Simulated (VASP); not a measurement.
```
GdRbSe2
1.0
    2.13989     1.23547     7.98883
   -2.13989     1.23547     7.98883
    0.00000    -2.47093     7.98883
Rb Gd Se
1 1 2
Direct
  0.00000   0.00000   0.00000
  0.50000   0.50000   0.50000
  0.76762   0.76762   0.76762
  0.23238   0.23238   0.23238
```

Computed with PBE GGA, VASP's PBE PAW potentials (set 64) (plane waves; VASP 6.6.1). Settings: 400 eV cut-off, Gaussian smearing of 0.050 eV, potentials Rb_sv Gd_3 Se.

The 4f electrons are frozen in the core of the lanthanide potential, so 4f levels, which can set the real gap, and their magnetism are missing.

Give the energies of bands 10 to 18 at the high-symmetry points, in eV from the valence-band maximum.

```
band      Γ      T     H2      L     S0      F
----  -----  -----  -----  -----  -----  -----
10    -2.90  -2.50  -2.35  -2.85  -2.35  -3.06
11    -1.60  -1.56  -2.16  -2.04  -2.15  -1.83
12    -1.60  -1.56  -1.94  -1.38  -1.96  -1.53
13    -0.30  -1.13  -1.25  -1.34  -1.27  -1.46
14     0.00  -0.10  -1.25  -1.10  -1.24  -0.72
15     0.00  -0.10  -1.12  -0.78  -1.11  -0.67
16     2.81   3.03   3.16   2.28   3.18   1.92
17     2.98   3.03   3.80   4.18   3.89   4.27
18     2.98   3.13   4.03   4.37   3.95   4.48
```

The gap is indirect, 1.92 eV, from the valence maximum at Γ to the conduction minimum at F.

The structure comes from a computed database's RbGdSe2 entry (R-3m); how it stands against other phases isn't given here. It was relaxed first.
